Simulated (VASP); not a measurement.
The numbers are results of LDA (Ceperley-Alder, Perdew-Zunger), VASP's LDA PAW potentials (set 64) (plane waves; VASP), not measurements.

Input for VASP

KPOINTS:
```
k-points along high-symmetry lines
10
Line-mode
Reciprocal
  0.000000   0.000000   0.000000 ! GAMMA
  0.500000   0.000000   0.000000 ! M

  0.500000   0.000000   0.000000 ! M
  0.333333   0.333333   0.000000 ! K

  0.333333   0.333333   0.000000 ! K
  0.000000   0.000000   0.000000 ! GAMMA

  0.000000   0.000000   0.000000 ! GAMMA
  0.000000   0.000000   0.500000 ! A

  0.000000   0.000000   0.500000 ! A
  0.500000   0.000000   0.500000 ! L

  0.500000   0.000000   0.500000 ! L
  0.333333   0.333333   0.500000 ! H

  0.333333   0.333333   0.500000 ! H
  0.000000   0.000000   0.500000 ! A

  0.500000   0.000000   0.500000 ! L
  0.500000   0.000000   0.000000 ! M

  0.333333   0.333333   0.500000 ! H
  0.333333   0.333333   0.000000 ! K
```

**INCAR**
```
SYSTEM = BaGaSnH
PREC = Accurate; ENCUT = 400; LREAL = F
LASPH = T; ICHARG = 11
EDIFF = 1E-7; NELM = 100; ALGO = Normal
LMAXMIX = 4
ISMEAR = 0; SIGMA = 0.05
LWAVE = F; LCHARG = F; LORBIT = 11
```

### POSCAR
```
BaGaSnH
1
    4.5006463107    -0.0000000000     0.0000000000
   -2.2503231553     3.8976744706     0.0000000000
    0.0000000000     0.0000000000     5.1077268971
Ba Ga Sn H
1 1 1 1
Direct
  0.3333330000   0.6666670000   0.9989902835
  1.0000000000   1.0000000000   0.4189964156
  0.6666670000   0.3333330000   0.5417298858
  1.0000000000   0.0000000000   0.0839834151
```

POTCAR, in this order: Ba_sv Ga_d Sn_d H (LDA.64 set). Program: vasp_std. Read from the step before: CHGCAR.

The run wrote:

OUTCAR:
```
 ion  position               nearest neighbor table
   1  0.333  0.667  0.999-   4 2.63   4 2.63   4 2.63   2 3.37   2 3.37   2 3.37   3 3.49   3 3.49
                             3 3.49   3 3.80   3 3.80   3 3.80
   2  0.000  0.000  0.419-   4 1.71   3 2.67   3 2.67   3 2.67   1 3.37   1 3.37   1 3.37
   3  0.667  0.333  0.542-   2 2.67   2 2.67   2 2.67   1 3.49   1 3.49   1 3.49   1 3.80   1 3.80
                             1 3.80
   4  0.000  0.000  0.084-   2 1.71   1 2.63   1 2.63   1 2.63
  LATTYP: Found a hexagonal cell.
 ALAT       =     4.5006463107
 C/A-ratio  =     1.1348874238
 Subroutine PRICEL returns:
 Original cell was already a primitive cell.
 Subroutine GETGRP returns: Found  6 space group operations
The static configuration has the point symmetry C_3v.
The dynamic configuration has the point symmetry C_3v.
 Subroutine INISYM returns: Found  6 space group operations
   k-points           NKPTS =     90   k-points in BZ     NKDIM =     90   number of bands    NBANDS=     23
   number of dos      NEDOS =    301   number of ions     NIONS =      4
   total plane-waves  NPLWV =  32400
   dimension x,y,z NGX =    30 NGY =   30 NGZ =   36
   dimension x,y,z NGXF=    60 NGYF=   60 NGZF=   72
   ions per type =               1   1   1   1
   PREC   = accura    normal or accurate (medium, high low for compatibility)
   ISTART =      0    job   : 0-new  1-cont  2-samecut
   ICHARG =     11    charge: 1-file 2-atom 10-const
   ISPIN  =      1    spin polarized calculation?
   LNONCOLLINEAR =      F non collinear calculations
   LSORBIT =      F    spin-orbit coupling
   INIWAV =      1    electr: 0-lowe 1-rand  2-diag
   ENCUT  =  400.0 eV  29.40 Ry    5.42 a.u.   7.34  7.34  8.33*2*pi/ulx,y,z
   NELM   =    100;   NELMIN=  2; NELMDL= -5     # of ELM steps
   EDIFF  = 0.1E-06   stopping-criterion for ELM
   LREAL  =      F    real-space projection
   NLSPLINE    = F    spline interpolate recip. space projectors
   LMAXMIX     =    4 max onsite mixed and CHGCAR
   VOSKOWN=      0    Vosko Wilk Nusair interpolation
   EDIFFG = 0.1E-05   stopping-criterion for IOM
   NSW    =      0    number of steps for IOM
   NBLOCK =      1;   KBLOCK =      1    inner block; outer block
   IBRION =     -1    ionic relax: 0-MD 1-quasi-New 2-CG
...
```

**OSZICAR**
```
       N       E                     dE             d eps       ncg     rms          rms(c)
DAV:   1     0.296514862859E+03    0.29651E+03   -0.16579E+04  4147   0.198E+03
DAV:   2     0.179178286448E+02   -0.27860E+03   -0.27474E+03  4570   0.461E+02
DAV:   3    -0.136470284718E+02   -0.31565E+02   -0.31166E+02  5308   0.147E+02
DAV:   4    -0.152007602363E+02   -0.15537E+01   -0.15442E+01  6748   0.290E+01
DAV:   5    -0.152324373746E+02   -0.31677E-01   -0.31676E-01  5655   0.316E+00
DAV:   6    -0.152332579264E+02   -0.82055E-03   -0.82054E-03  6338   0.502E-01
DAV:   7    -0.152332837398E+02   -0.25813E-04   -0.25814E-04  5940   0.768E-02
DAV:   8    -0.152332845898E+02   -0.84999E-06   -0.85006E-06  6260   0.130E-02
DAV:   9    -0.152332846192E+02   -0.29347E-07   -0.28643E-07  4715   0.228E-03
   1 F= -.15233285E+02 E0= -.15233285E+02  d E =-.152285E-06
```

File OUTCAR:
```
 val. band max:        4.4921257845   @ k =   0.0000   0.0000   0.5000

 cond. band min:       4.7991639417   @ k =   0.0000   0.0000   0.5000



 k-point     1 :       0.0000    0.0000    0.0000
  band No.  band energies     occupation
      1     -23.0645      2.00000
      2     -16.2644      2.00000
      3     -16.2644      2.00000
      4     -16.1793      2.00000
      5     -16.1793      2.00000
      6     -16.1680      2.00000
      7     -10.5324      2.00000
      8     -10.4835      2.00000
      9     -10.4835      2.00000
     10     -10.4397      2.00000
     11     -10.4397      2.00000
     12      -8.5060      2.00000
     13      -8.1642      2.00000
     14      -8.1642      2.00000
     15      -5.1025      2.00000
     16       0.0374      2.00000
     17       3.3404      2.00000
     18       3.7707      2.00000
     19       3.7707      2.00000
     20       5.0754      0.00000
     21       7.7776      0.00000
     22       7.7776      0.00000
     23       7.9722      0.00000

 k-point     2 :       0.0556    0.0000    0.0000
  band No.  band energies     occupation
      1     -23.0635      2.00000
      2     -16.2645      2.00000
      3     -16.2641      2.00000
      4     -16.1794      2.00000
      5     -16.1793      2.00000
      6     -16.1678      2.00000
      7     -10.5321      2.00000
      8     -10.4838      2.00000
      9     -10.4829      2.00000
     10     -10.4400      2.00000
     11     -10.4397      2.00000
     12      -8.5023      2.00000
     13      -8.1866      2.00000
     14      -8.1677      2.00000
     15      -5.0602      2.00000
     16       0.0087      2.00000
     17       3.1882      2.00000
     18       3.7316      2.00000
     19       3.7541      2.00000
     20       5.3074      0.00000
     21       7.3613      0.00000
     22       7.6986      0.00000
     23       8.0281      0.00000

 k-point     3 :       0.1111    0.0000    0.0000
  band No.  band energies     occupation
...
```

The density is held fixed in this step, so its total energy and stress have no physical meaning. Unless said otherwise, spin-orbit coupling is left out, though it shifts the bands of the heavy elements here.

The structure comes from a computed database's BaGaSnH entry (P3m1); how it stands against other phases isn't given here. It was relaxed first, which changed the volume by -10 %.
